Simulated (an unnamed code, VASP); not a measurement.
# Cross-check of GaP between VASP and the unnamed code, part 2 of 2

Wanted: the spread between two codes on one cell, functional and k mesh. The cell is generated by rule, not measured, and may not be a known phase. Of the first pair: The structure shown is the start of the unnamed-code relaxation below; VASP solves that cell, so the two are compared at the walk's first step.

VASP 6.6.1 and the unnamed code.

So far: The structure; the unnamed code: relaxation, r2SCAN; VASP: single point, r2SCAN, start cell, pair 1.

### 3. VASP: single point, r2SCAN, start cell, pair 1 (continued)

Level of this step: r2SCAN; plane waves and PAW (Ga_d, P); invented cell (VASP).

Numbers of over 12 decimals in the logs are rounded to 6 here.

From OUTCAR (step 3):

```text
ion  position               nearest neighbor table
   1  0.000  0.000  0.000-   4 2.32   6 2.46   6 2.46   6 2.46
   2  0.333  0.667  0.333-   5 2.32   4 2.46   4 2.46   4 2.46
   3  0.667  0.333  0.667-   6 2.32   5 2.46   5 2.46   5 2.46
   4  0.000  0.000  0.250-   1 2.32   2 2.46   2 2.46   2 2.46
   5  0.333  0.667  0.583-   2 2.32   3 2.46   3 2.46   3 2.46
   6  0.667  0.333  0.917-   3 2.32   1 2.46   1 2.46   1 2.46

  LATTYP: Found a hexagonal cell.
 ALAT       =     4.0520000000
 C/A-ratio  =     2.2893353899

 Subroutine GETGRP returns: Found  6 space group operations
 (whereof  6 operations were pure point group operations)

The static configuration has the point symmetry C_3v.

 Found     24 irreducible k-points:

   k-points           NKPTS =     24   k-points in BZ     NKDIM =     24   number of bands    NBANDS=     33

   dimension x,y,z NGX =    28 NGY =   28 NGZ =   64
   dimension x,y,z NGXF=    56 NGYF=   56 NGZF=  128

   ENCUT  =  440.0 eV  32.34 Ry    5.69 a.u.   6.93  6.93 15.87*2*pi/ulx,y,z

   NELECT =      54.0000    total number of electrons

 k-points in reciprocal lattice and weights: Automatic mesh
   0.00000000  0.00000000  0.00000000       0.007
   0.16666667  0.00000000  0.00000000       0.042
   0.33333333  0.00000000  0.00000000       0.042
   0.50000000  0.00000000  0.00000000       0.021
   0.16666667  0.16666667  0.00000000       0.042
   0.33333333  0.16666667  0.00000000       0.083
   0.33333333  0.33333333  0.00000000       0.014
   0.00000000  0.00000000  0.25000000       0.014
   0.16666667  0.00000000  0.25000000       0.042
[...]
0.33333333  0.16666667  0.50000000       0.083
   0.33333333  0.33333333  0.50000000       0.014

 average (electrostatic) potential at core
       1 -70.9457       2 -70.9455       3 -70.9455       4 -87.2164       5 -87.2164
       6 -87.2164

 E-fermi :   4.2990

 k-point     1 :       0.0000    0.0000    0.0000
  band No.  band energies     occupation
    ...
     23       2.5591      2.00000
     24       2.5591      2.00000
     25       3.6099      2.00000
     26       3.6099      2.00000
     27       3.7025      2.00000
     28       5.1616      0.00000
     29       5.1694      0.00000
     30       5.1696      0.00000
     31       7.5559      0.00000
     32       7.5559      0.00000
    ...

 k-point     2 :       0.1667    0.0000    0.0000
  band No.  band energies     occupation
    ...
     23       1.6983      2.00000
     24       1.8724      2.00000
     25       2.6167      2.00000
     26       3.1401      2.00000
     27       3.2588      2.00000
     28       6.2368      0.00000
     29       6.3691      0.00000
     30       6.4010      0.00000
     31       8.1578      0.00000
     32       8.2665      0.00000
    ...

 k-point     3 :       0.3333    0.0000    0.0000
  band No.  band energies     occupation
    ...
     23       1.1922      2.00000
     24       1.2192      2.00000
     25       2.2621      2.00000
     26       2.2673      2.00000
     27       2.4547      2.00000
     28       5.7542      0.00000
     29       6.5789      0.00000
     30       6.7052      0.00000
     31       7.0404      0.00000
     32       8.9714      0.00000
    ...

  Total       -7.5124726     -7.5124729      1.1376915     -0.0000000      0.0000000     -0.0000000
  in kB      -91.2525714    -91.2525748     13.8193218     -0.0000000      0.0000000     -0.0000000
  external PRESSURE =     -56.2286081 kB  Pullay stress =       0.0000000 kB

  energy-cutoff  :      440.00
  volume of cell :      131.90
      direct lattice vectors                 reciprocal lattice vectors
     4.052000000  0.000000000  0.000000000     0.246791708  0.142485256  0.000000000
    -2.026000000  3.509135000  0.000000000     0.000000000  0.284970513  0.000000000
     0.000000000  0.000000000  9.276387000     0.000000000  0.000000000  0.107800591

 POSITION                                       TOTAL-FORCE (eV/Angst)
 -----------------------------------------------------------------------------------
      0.00000      0.00000      0.00000         0.000000     -0.000000     -0.488911
     -0.00000      2.33942      3.09213         0.000000      0.000000     -0.488911
      2.02600      1.16971      6.18426         0.000000      0.000000     -0.488911
      0.00000      0.00000      2.31910        -0.000000     -0.000000      0.488911
     -0.00000      2.33942      5.41123        -0.000000      0.000000      0.488911
      2.02600      1.16971      8.50335        -0.000000     -0.000000      0.488911
 -----------------------------------------------------------------------------------
    total drift:                                0.000012     -0.000004      0.014992

  FREE ENERGIE OF THE ION-ELECTRON SYSTEM (eV)
  ---------------------------------------------------
  free  energy   TOTEN  =       -63.9698533580 eV

  energy  without entropy=      -63.9698533580  energy(sigma->0) =      -63.96985336

 total charge
# of ion       s       p       d       tot
------------------------------------------
    1        0.828   0.764  10.003  11.595
    2        0.828   0.764  10.003  11.595
    3        0.828   0.764  10.003  11.595
    4        1.014   1.492   0.000   2.506
    5        1.014   1.492   0.000   2.506
    6        1.014   1.492   0.000   2.506
--------------------------------------------------
tot          5.528   6.767  30.008  42.302

[... 3 further parts left out ...]
```

The PAW data sets were made with PBE, which is usual practice but a small mismatch for other functionals.

### 4. Differences

Known differences besides the potentials themselves: VASP keeps PBE cores, the unnamed code makes them for the functional; fixed occupations in the unnamed code, narrow Gaussian smearing in VASP; the cutoff is 500 eV in the unnamed code and 440 eV in VASP. Total energies have different zeros and are not compared.

Forces (eV/Å; atoms numbered as in POSCAR):

```csv
atom,"unnamed code x, y, z","VASP x, y, z"
Ga1,"0.000, 0.000, -0.493","0.000, 0.000, -0.489"
Ga2,"0.000, 0.000, -0.493","0.000, 0.000, -0.489"
Ga3,"0.000, 0.000, -0.493","0.000, 0.000, -0.489"
P4,"0.000, 0.000, 0.493","0.000, 0.000, 0.489"
P5,"0.000, 0.000, 0.493","0.000, 0.000, 0.489"
P6,"0.000, 0.000, 0.493","0.000, 0.000, 0.489"
```

The forces differ by 2.6 meV/Å r.m.s., which is 0.9 % of the r.m.s. force of 0.282 eV/Å (both taken over all components).

### 5. The unnamed code: relaxation, r2SCAN

This run makes the geometry at which the two programs are then compared. The cell compared in this pair holds 131.66 Å³, against 131.90 Å³ for the pair before.

The structure compared here is the end of the unnamed-code relaxation.

This is the run of step 2 again, met here at its other cell.

### 6. VASP: single point, r2SCAN, cell relaxed in part, pair 2

The same cell, functional and mesh now go to VASP, with its own data sets.

The input, INCAR:

```
SYSTEM = GaP
PREC = Accurate
ENCUT = 550
EDIFF = 1E-06
NELM = 120
ISMEAR = 0
SIGMA = 0.01
LREAL = .FALSE.
ALGO = Normal
METAGGA = R2SCAN
LASPH = .TRUE.
NBANDS = 33
LORBIT = 11
LWAVE = .FALSE.
LCHARG = .FALSE.
ISIF = 2
GGA_COMPAT = .FALSE.
EFERMI = MIDGAP
LMIXTAU = .TRUE.
KPAR = 2
```

The input, POSCAR:

```
GaP
1.0
    4.0520000000      0.0000000000      0.0000000000
   -2.0260000000      3.5091349361      0.0000000000
    0.0000000000      0.0000000000      9.2597070807
Ga P
3 3
Direct
    0.0000000000      0.0000000000      0.9973604499
    0.3333333333      0.6666666667      0.3306937832
    0.6666666667      0.3333333333      0.6640271165
    0.0000000000      0.0000000000      0.2526395501
    0.3333333333      0.6666666667      0.5859728835
    0.6666666667      0.3333333333      0.9193062168
```

The input, KPOINTS:

```
Automatic mesh
0
Gamma
6 6 4
0 0 0
```

Potentials, in the order of the species: Ga_d and P (PBE family, release 64).

The run is started by

```bash
$ mpirun -np 2 vasp_std
```

What it wrote:

```text
[banner, memory and clock lines left out]
running    2 mpi-ranks, on    1 nodes
[...]
[... a notice as in an earlier step ...]

 LDA part: xc-table for (None), standard interpolation
 POSCAR, INCAR and KPOINTS ok, starting setup
[...]
entering main loop
       N       E                     dE             d eps       ncg     rms          rms(c)
DAV:   1     0.385952710306E+03    0.38595E+03   -0.27251E+04  1632   0.249E+03
DAV:   2    -0.100870209048E+02   -0.39604E+03   -0.38688E+03  1664   0.567E+02
DAV:   3    -0.681738208739E+02   -0.58087E+02   -0.56795E+02  1876   0.162E+02
DAV:   4    -0.708751545304E+02   -0.27013E+01   -0.26908E+01  2056   0.354E+01
[...]
DAV:  17    -0.640085850371E+02   -0.89152E-06   -0.17775E-05  1912   0.244E-02    0.991E-03
DAV:  18    -0.640085862173E+02   -0.11802E-05   -0.42038E-07  1389   0.416E-03    0.998E-03
DAV:  19    -0.640085865102E+02   -0.29289E-06   -0.75321E-08  1103   0.213E-03
   1 F= -.64008587E+02 E0= -.64008587E+02  d E =0.000000E+00
```

Hardware: 2 MPI ranks of Intel Xeon Platinum 8375C at 2.90GHz (Ice Lake), shared host.

OUTCAR, selected parts (step 6):

```text
  Total       -7.1965040     -7.1965040     -0.1964003      0.0000000      0.0000000      0.0000000
  in kB      -87.5720265    -87.5720265     -2.3899349      0.0000000      0.0000000      0.0000000
  external PRESSURE =     -59.1779960 kB  Pullay stress =       0.0000000 kB

 POSITION                                       TOTAL-FORCE (eV/Angst)
 -----------------------------------------------------------------------------------
      0.00000      0.00000      9.23527         0.000000     -0.000000     -0.004963
     -0.00000      2.33942      3.06213         0.000000      0.000000     -0.004963
      2.02600      1.16971      6.14870         0.000000     -0.000000     -0.004963
      0.00000      0.00000      2.33937        -0.000000      0.000000      0.004963
     -0.00000      2.33942      5.42594        -0.000000      0.000000      0.004963
      2.02600      1.16971      8.51251        -0.000000      0.000000      0.004963
 -----------------------------------------------------------------------------------
    total drift:                                0.000002     -0.000000     -0.030649

  FREE ENERGIE OF THE ION-ELECTRON SYSTEM (eV)
  ---------------------------------------------------
  free  energy   TOTEN  =       -64.0085865102 eV

  energy  without entropy=      -64.0085865102  energy(sigma->0) =      -64.00858651

[... 1 part as in an earlier step ...]

[... 2 further parts left out ...]
[key lines of the parts left out:]
E-fermi :   4.3414
```

The run ends at a pressure of -5.92 GPa, with forces up to 0.0050 eV/Å.

### 7. Side by side

What differs besides the data sets and the points named for the pairs above, as far as they apply: the cutoff is 500 eV in the unnamed code and 550 eV in VASP; the unnamed code's pressure holds a Pulay correction, VASP's none. Total energies have different zeros and are not compared.

Both answers:

```csv
quantity,unnamed code,VASP,difference
pressure (GPa),-5.72,-5.92,+0.20
gap on the k mesh (eV),0.909,0.903,+0.006
```

The largest component of a force difference here is 2 meV/Å. A gap on the mesh is an upper bound, since the band edges may lie between its points.

### 8. What came out

| Property | Result |
| --- | --- |
| r.m.s. force difference (single point, r2SCAN, start cell, pair 1) | 0.91 % of the r.m.s. force |
| difference in gap on the k mesh (single point, r2SCAN, cell relaxed in part, pair 2) | 0.0059 eV |

The r.m.s. force difference is 0.91 % of the r.m.s. force (single point, r2SCAN, start cell, pair 1), within the 3 % picked in this series as the mark of a large difference. Such differences can come from data sets, numerical settings and the points named under the comparisons, not from the functional's error against experiment.

[Lines on the potential files, build, host, timing and source positions are cut from VASP's logs without a mark.]

[Logs are printed without paths, hosts, clocks, repeated set-up lines and the standing remarks that a program may print on its own settings, such as how far it seeks lower states.]

[Hosts, paths, dates, database ids (printed as entryN), source tags and the programs' standing remarks are cut or masked in the printed files.]

[VASP runs that did not converge can be left out without a line of their own.]
